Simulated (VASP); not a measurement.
Consider the following.

```xyz
64
Lattice="11.5674 0.0000 0.0000 0.0000 11.5674 0.0000 0.0000 0.0000 11.5674" Properties=species:S:1:pos:R:3 pbc="T T T"
Ge     5.7837     0.0000     0.0000
Ge     7.2296     1.4459     1.4459
Ge     8.6755     2.8918     0.0000
Ge    10.1215     4.3378     1.4459
Ge     8.6755     0.0000     2.8918
Ge    10.1215     1.4459     4.3378
Ge     0.0000     0.0000     0.0000
Ge     1.4459     1.4459     1.4459
Ge     2.8918     2.8918     0.0000
Ge     4.3378     4.3378     1.4459
Ge     5.7837     5.7837     0.0000
Ge     7.2296     7.2296     1.4459
Ge     8.6755     8.6755     0.0000
Ge    10.1215    10.1215     1.4459
Ge     2.8918     0.0000     2.8918
Ge     4.3378     1.4459     4.3378
Ge     5.7837     2.8918     2.8918
Ge     7.2344     4.3855     4.3784
Ge     8.6755     5.7837     2.8918
Ge    10.1215     7.2296     4.3378
Ge     5.7837     0.0000     5.7837
Ge     7.2296     1.4459     7.2296
Ge     8.6755     2.8918     5.7837
Ge    10.1215     4.3378     7.2296
Ge     8.6755     0.0000     8.6755
Ge    10.1215     1.4459    10.1215
Ge     0.0000     5.7837     0.0000
Ge     1.4459     7.2296     1.4459
Ge     2.8918     8.6755     0.0000
Ge     4.3378    10.1215     1.4459
Ge     0.0000     2.8918     2.8918
Ge     1.4459     4.3378     4.3378
Ge     2.8918     5.7837     2.8918
Ge     4.3486     7.2491     4.3419
Ge     5.7837     8.6755     2.8918
Ge     7.2296    10.1215     4.3378
Ge     0.0000     0.0000     5.7837
Ge     1.4459     1.4459     7.2296
Ge     2.8918     2.8918     5.7837
Ge     4.3502     4.3857     7.2465
Ge     7.2053     7.1878     7.2474
Ge     8.6755     8.6755     5.7837
Ge    10.1215    10.1215     7.2296
Ge     2.8918     0.0000     8.6755
Ge     4.3378     1.4459    10.1215
Ge     5.7837     2.8918     8.6755
Ge     7.2296     4.3378    10.1215
Ge     8.6755     5.7837     8.6755
Ge    10.1215     7.2296    10.1215
Ge     0.0000     8.6755     2.8918
Ge     1.4459    10.1215     4.3378
Ge     0.0000     5.7837     5.7837
Ge     1.4459     7.2296     7.2296
Ge     2.8918     8.6755     5.7837
Ge     4.3378    10.1215     7.2296
Ge     0.0000     2.8918     8.6755
Ge     1.4459     4.3378    10.1215
Ge     2.8918     5.7837     8.6755
Ge     4.3378     7.2296    10.1215
Ge     5.7837     8.6755     8.6755
Ge     7.2296    10.1215    10.1215
Ge     0.0000     8.6755     8.6755
Ge     1.4459    10.1215    10.1215
As     5.7783     5.7555     5.8231
```
Cell charge -2.

The numbers are results of PBE GGA, VASP's PBE PAW potentials (set 64) (plane waves; VASP), not measurements. Settings: PREC = Normal, LREAL = Auto, ISYM = 0, NELECT = 259.0, EDIFF = 1E-5, 400 eV cut-off, 1×1×1 Γ-centred mesh, Gaussian smearing of 0.050 eV, potentials Ge As. Starting moments (MAGMOM): 64*0.0156. The cell's moment is fixed (NUPDOWN = 1).

The cell is charged, with a uniform compensating background. The supercell is sampled at Γ alone, which is coarse: total energies, pressure and levels can be off, energies of defects by several tenths of an eV.

Q: The ions are relaxed. What does this cell relax into?

A: 
```xyz
64
Lattice="11.5674 0.0000 0.0000 0.0000 11.5674 0.0000 0.0000 0.0000 11.5674" Properties=species:S:1:pos:R:3 pbc="T T T"
Ge     5.7941    11.5625    11.5643
Ge     7.2291     1.4642     1.4697
Ge     8.6892     2.8804    11.5656
Ge    10.1024     4.3454     1.4643
Ge     8.6906    11.5552     2.8839
Ge    10.1018     1.4633     4.3402
Ge     0.0098    11.5569    11.5601
Ge     1.4313     1.4539     1.4516
Ge     2.9002     2.8797    11.5471
Ge     4.3271     4.3469     1.4495
Ge     5.7955     5.7724    11.5603
Ge     7.2180     7.2434     1.4445
Ge     8.6892     8.6696    11.5433
Ge    10.1143    10.1316     1.4523
Ge     2.8987    11.5503     2.8816
Ge     4.3247     1.4522     4.3497
Ge     5.7943     2.8800     2.8822
Ge     7.2471     4.3249     4.3221
Ge     8.6897     5.7825     2.8791
Ge    10.1193     7.2440     4.3481
Ge     5.7952    11.5590     5.7754
Ge     7.2149     1.4515     7.2409
Ge     8.6900     2.8778     5.7783
Ge    10.1183     4.3463     7.2416
Ge     8.6858    11.5495     8.6693
Ge    10.1130     1.4548    10.1341
Ge     0.0132     5.7804    11.5640
Ge     1.4490     7.2412     1.4717
Ge     2.8994     8.6717     0.0021
Ge     4.3272    10.1257     1.4673
Ge     0.0064     2.8796     2.8809
Ge     1.4243     4.3471     4.3516
Ge     2.9010     5.7591     2.8838
Ge     4.3010     7.2648     4.3175
Ge     5.8042     8.6688     2.8791
Ge     7.2149    10.1388     4.3513
Ge     0.0114    11.5623     5.7795
Ge     1.4473     1.4650     7.2447
Ge     2.8997     2.8800     5.7701
Ge     4.2968     4.3225     7.2708
Ge     7.2510     7.2659     7.2708
Ge     8.6890     8.6688     5.7675
Ge    10.0987    10.1256     7.2384
Ge     2.8993    11.5563     8.6734
Ge     4.3251     1.4627    10.1218
Ge     5.8005     2.8784     8.6714
Ge     7.2146     4.3463    10.1427
Ge     8.6891     5.7585     8.6729
Ge    10.1008     7.2370    10.1204
Ge     0.0255     8.6726     2.8830
Ge     1.4403    10.1311     4.3514
Ge     0.0094     5.7718     5.7751
Ge     1.4217     7.2422     7.2376
Ge     2.8993     8.6686     5.7808
Ge     4.3269    10.1395     7.2389
Ge     0.0250     2.8815     8.6722
Ge     1.4390     4.3548    10.1289
Ge     2.8964     5.7866     8.6714
Ge     4.3249     7.2430    10.1442
Ge     5.7881     8.6699     8.6728
Ge     7.2139    10.1311    10.1267
Ge     0.0015     8.6686     8.6681
Ge     1.4281    10.1315    10.1368
As     5.7978     5.7735     5.7769
```
Cell charge -2. The cell ends with 1.00 μB, on the first 30 sites 0.01 0.01 0.01 0.01 0.01 0.01 0.00 0.01 0.01 0.01 0.00 0.01 0.01 0.01 0.01 0.01 0.01 0.00 0.01 0.01 0.00 0.01 0.01 0.01 0.01 0.01 0.01 0.01 0.01 0.01 μB.

Q: How much energy does the relaxation gain?

A: The energy (σ→0) changes by -4.5 meV/atom, in 18 ionic steps.

The cell is a supercell with a defect, built from Ge (diamond): As_Ge, charge -2. Arsenic is a shallow donor in germanium, so the added electrons go into the conduction band and spread over the cell; this is no bound charge state of the defect. The arsenic and its four neighbours start displaced from their lattice sites, so the energy gain depends on that start too.
